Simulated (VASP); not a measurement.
A run of VASP 6.6.1 is set up as follows.

File INCAR:

```
SYSTEM = Li2AlH4AuBr4
PREC     = Accurate       ! precision mode
ENCUT    = 520            ! plane-wave cutoff, eV
EDIFF    = 1E-6           ! SCF threshold, eV
ISMEAR   = 0              ! smearing method
SIGMA    = 0.1            ! smearing width, eV
LREAL    = .False.        ! projectors in reciprocal space
LASPH    = .True.         ! aspherical terms in the spheres
NELM     = 150            ! most SCF steps
ALGO     = Normal         ! electronic algorithm
ISIF     = 2              ! what is computed and relaxed
LWAVE    = .False.        ! write WAVECAR
LCHARG   = .False.        ! write CHGCAR
LMAXMIX  = 4              ! l up to which the mixer works
LDAU     = .True.         ! DFT+U
LDAUTYPE = 2            
LDAUL    = -1 -1 -1 -1 2  ! shell
LDAUU    = 0 0 0 0 5      ! U, eV
LDAUJ    = 0 0 0 0 0    
LDAUPRINT= 1            
GGA      = PE             ! functional
NBANDS   = 38             ! bands
```

KPOINTS

```
Automatic mesh
0
Gamma
  3 4 2
  0.5 0.5 0.5
```

POSCAR

```
Li2AlH4AuBr4
1.0
    5.9454190000     -0.0690620000     -0.0799890000
   -0.0495620000      4.3320400000      0.0050930000
   -0.1466070000      0.0130070000     10.9612020000
H Br Al Li Au
4 4 1 2 1
Direct
    0.0022960029      0.6766040456      0.0102849770
    0.0216261007      0.7898081843      0.3753283041
    0.5251630103      0.5813488777      0.0742074139
    0.5027458311      0.6779933542      0.4214117317
    0.1921479007      0.9663362626      0.3126605246
    0.1909692815      0.0770445303      0.6591630237
    0.6909913394      0.4010943856      0.1460230304
    0.6877737708      0.5189953299      0.4901593906
    0.3659586518      0.4009659839      0.8377147458
    0.8594526041      0.3953111865      0.8380597707
    0.6170433927      0.9032975663      0.8304806525
    0.1108220322      0.8982372455      0.8407714611
```

Potentials or basis: VASP PAW PBE potentials, release 64 (H, Br, Al, Li_sv, Au).

Launch:

```sh
$ cat potpaw_PBE.64/H/POTCAR potpaw_PBE.64/Br/POTCAR potpaw_PBE.64/Al/POTCAR potpaw_PBE.64/Li_sv/POTCAR potpaw_PBE.64/Au/POTCAR > POTCAR
$ mpirun -np 1 vasp_std > vasp.out
```

Problem. What does it give for the band gap on the k mesh?

Solution. None (metal or under the smearing width).

Problem. What does it give for the largest force?

Solution. 7.417 eV/Å.

Forces on the atoms (eV/Å):
```
H    0.470  1.178 -2.242
H   -0.160 -0.079  0.073
H    0.395 -0.297  0.303
H    0.538 -0.301  0.354
Br   0.168 -0.004 -0.058
Br   0.893  1.677 -5.283
Br  -0.525  0.238 -0.292
Br  -0.492  0.417 -0.355
Al   0.133  0.076  0.535
Li   0.173  0.184  0.389
Li   0.117 -0.138 -0.012
Au  -1.709 -2.950  6.587
```

Caveat: the k mesh is coarse (spacing up to 0.36 Å⁻¹), so the values aren't converged; U without spin polarisation on a metal has little footing. Spin-orbit coupling is left out, which matters for the levels of Au.

Run time: the PBE+U single point behind this (12 atoms in its input) took 80 s of wall time on one MPI rank of Intel Xeon 6975P-C (Granite Rapids). The host was shared with other jobs, which can slow a run.
